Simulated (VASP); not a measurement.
```
CELL_PARAMETERS angstrom
      0.00000     2.88059     2.88059
      2.88059     0.00000     2.88059
      2.88059     2.88059     0.00000
ATOMIC_POSITIONS crystal
  Cd 0.00000 0.00000 0.00000
  S  0.25000 0.25000 0.25000
```

The numbers are results of LDA (Ceperley-Alder, Perdew-Zunger), VASP's LDA PAW potentials (set 64) (plane waves; VASP), not measurements. Run with 480 eV cut-off, 10×10×10 Γ-centred mesh, Gaussian smearing of 0.050 eV, potentials Cd S.

Each row applies one change to this cell, which was relaxed at other settings and keeps the small stress of the first row; at a fixed cut-off the stress holds a Pulay part, so it need not integrate to ΔE exactly. Stress is in GPa, positive when the cell is compressed; gaps are those on the k-mesh, and 0.00 means metallic.

```tsv
change	ΔE (meV/atom)	σxx	σyy	σzz	largest shear component, with its sign (GPa)	gap (eV)
none	0.0	0.35	0.35	0.35	0.00	0.97
shear strain γ_xy = +0.5 % with the ions relaxed	0.0	0.35	0.35	0.35	-0.14	0.96
shear strain γ_xy = -0.5 % with the ions relaxed	0.0	0.35	0.35	0.35	0.14	0.96
shear strain γ_xy = +1.0 % with the ions relaxed	0.2	0.34	0.34	0.34	-0.27	0.95
shear strain γ_xy = -1.0 % with the ions relaxed	0.2	0.34	0.34	0.34	0.27	0.95
shear strain γ_xy = +1.5 % with the ions relaxed	0.5	0.34	0.34	0.34	-0.41	0.94
shear strain γ_xy = -1.5 % with the ions relaxed	0.5	0.34	0.34	0.34	0.41	0.94
shear strain γ_xy = +2.0 % with the ions relaxed	0.8	0.34	0.34	0.34	-0.55	0.93
shear strain γ_xy = -2.0 % with the ions relaxed	0.8	0.34	0.34	0.34	0.55	0.93
shear strain γ_xy = +2.5 % with the ions relaxed	1.3	0.33	0.33	0.33	-0.68	0.92
shear strain γ_xy = -2.5 % with the ions relaxed	1.3	0.33	0.33	0.33	0.68	0.92
shear strain γ_xy = +3.0 % with the ions relaxed	1.8	0.33	0.33	0.33	-0.82	0.90
shear strain γ_xy = -3.0 % with the ions relaxed	1.8	0.33	0.33	0.33	0.82	0.90
```

Failed runs are left out, and for metals the shear rows, which the mesh's noise covers.

The compound is CdS in the zinc blende structure, a metastable form; wurtzite is the usual one.
